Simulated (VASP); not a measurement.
Be2C (antifluorite) is relaxed at rising pressure, each step from the one before. Symmetry mostly holds the structure type, and other phases were not tried. The k-mesh is the same at every pressure.

Consider the following.

```xyz
3
Lattice="0.0000 2.1645 2.1645 2.1645 0.0000 2.1645 2.1645 2.1645 0.0000" Properties=species:S:1:pos:R:3 pbc="T T T"
Be     1.0823     1.0823     1.0823
Be     3.2468     3.2468     3.2468
C      0.0000     0.0000     0.0000
```

Level of theory: PBE GGA, VASP's PBE PAW potentials (set 64) (plane waves; VASP). Numerical set-up: 620 eV cut-off, 9×9×9 Γ-centred mesh, Gaussian smearing of 0.050 eV, potentials Be C.

```
P (GPa)  V (Å³/atom)  H − H(0) (eV/atom)  space group  k-mesh
-------  -----------  ------------------  -----------  ------
0               6.76               0.000        Fm-3m   9×9×9
5               6.61               0.209        Fm-3m   9×9×9
10              6.46               0.413        Fm-3m   9×9×9
20              6.21               0.808        Fm-3m   9×9×9
30               [?]                 [?]        Fm-3m   9×9×9
45               [?]                 [?]        Fm-3m   9×9×9
```

Question: Some entries are withheld; supply them.

Answer: 
- 30, V (Å³/atom): 6.00
- 30, H − H(0) (eV/atom): 1.190
- 45, V (Å³/atom): 5.73
- 45, H − H(0) (eV/atom): 1.738

Pressures at which the relaxation failed are left out.

The compound is Be2C in the antifluorite structure.
